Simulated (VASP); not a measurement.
# MoSCl₂O: screened Coulomb integrals of an active space by constrained RPA

MoSCl₂O, molecule in box, 5 atoms in the cell. PBE, constrained RPA for the effective Coulomb interaction; PAW potentials O_GW, Mo_sv_GW, S_GW, Cl_GW (PBE set).

Room added around the molecule (Å): 8; Target states: HOMO-1 to LUMO+1; Empty bands asked for: 409; Cutoff of the response function (eV): 80.

## Input

INCAR.step1:
```
SYSTEM = MoSCl2O
ENCUT = 420
PREC = Accurate
ISMEAR = -1
SIGMA = 0.02
LASPH = .True.
EDIFF = 1E-7
GGA = PE
ALGO = Normal
NELM = 150
LWAVE = .True.
LCHARG = .False.
```

INCAR.step2, as INCAR.step1 but for:
```
- NELM = 150
+ NELM = 40
+ NELMIN = 12
+ NBANDS = 429
+ LOPTICS = .True.
```

INCAR.step3:
```
ENCUT = 420
PREC = Accurate
ISMEAR = -1
SIGMA = 0.02
LASPH = True
GGA = PE
ALGO = CRPA
NBANDS = 432
ENCUTGW = 80
PRECFOCK = Fast
LOCALIZED_BASIS = BLOCH
LWAVE = False
LCHARG = False
NCRPA_BANDS = 19 20 21 22
NTARGET_STATES = 19 20 21 22
```

KPOINTS:
```
k-points
0
Gamma
  1 1 1
```

POSCAR:
```
MoSCl2O
1.0
   11.4700000000      0.0000000000      0.0000000000
    0.0000000000     11.3800000000      0.0000000000
    0.0000000000      0.0000000000     10.4300000000
O Mo S Cl
1 1 1 2
Direct
    0.5213731400      0.4604745100      0.6164429500
    0.5214952000      0.4662478000      0.4575838900
    0.6512423700      0.3513005200      0.3927420800
    0.3487576300      0.4055536000      0.3835570500
    0.5652441100      0.6486994800      0.3942761300
```

Commands (each step's output is kept before the next begins):
```
cat potpaw_PBE.64/O_GW/POTCAR potpaw_PBE.64/Mo_sv_GW/POTCAR potpaw_PBE.64/S_GW/POTCAR potpaw_PBE.64/Cl_GW/POTCAR > POTCAR
cp INCAR.step1 INCAR
mpirun -np 4 vasp_std > vasp.out
cp INCAR.step2 INCAR
mpirun -np 4 vasp_std > vasp.out
cp INCAR.step3 INCAR
mpirun -np 4 vasp_std > vasp.out
```

## Result

- Screened Coulomb integral, mean over all pairs of target states (eV): 5.99
- Bare Coulomb integral, mean over all pairs (eV): 8.07
- Screened exchange between different states, mean (eV): 0.27
- Bare exchange between different states, mean (eV): 0.57

Target levels:

| Band | Energy (eV) | Occupation |
|---|---|---|
| 19 | -6.98 | 1.00 |
| 20 | -6.46 | 1.00 |
| 21 | -3.91 | 0.00 |
| 22 | -3.63 | 0.00 |

Screened density-density integrals (eV):

| Band | 19 | 20 | 21 | 22 |
|---|---|---|---|---|
| 19 | 6.26 | 5.92 | 5.59 | 5.98 |
| 20 | 5.92 | 7.00 | 5.67 | 5.90 |
| 21 | 5.59 | 5.67 | 6.29 | 5.84 |
| 22 | 5.98 | 5.90 | 5.84 | 6.43 |

Screened exchange integrals (eV):

| Band | 19 | 20 | 21 | 22 |
|---|---|---|---|---|
| 19 | 6.26 | 0.27 | 0.15 | 0.62 |
| 20 | 0.27 | 7.00 | 0.24 | 0.14 |
| 21 | 0.15 | 0.24 | 6.29 | 0.21 |
| 22 | 0.62 | 0.14 | 0.21 | 6.43 |

Bare density-density integrals (eV):

| Band | 19 | 20 | 21 | 22 |
|---|---|---|---|---|
| 19 | 8.23 | 7.83 | 6.97 | 7.67 |
| 20 | 7.83 | 10.01 | 6.96 | 7.70 |
| 21 | 6.97 | 6.96 | 9.50 | 8.78 |
| 22 | 7.67 | 7.70 | 8.78 | 9.49 |

VASP 6.6.1 took 241 s on 4 cores (Intel Xeon Platinum 8259CL @ 2.50GHz (Skylake/Cascade Lake)), a shared host.
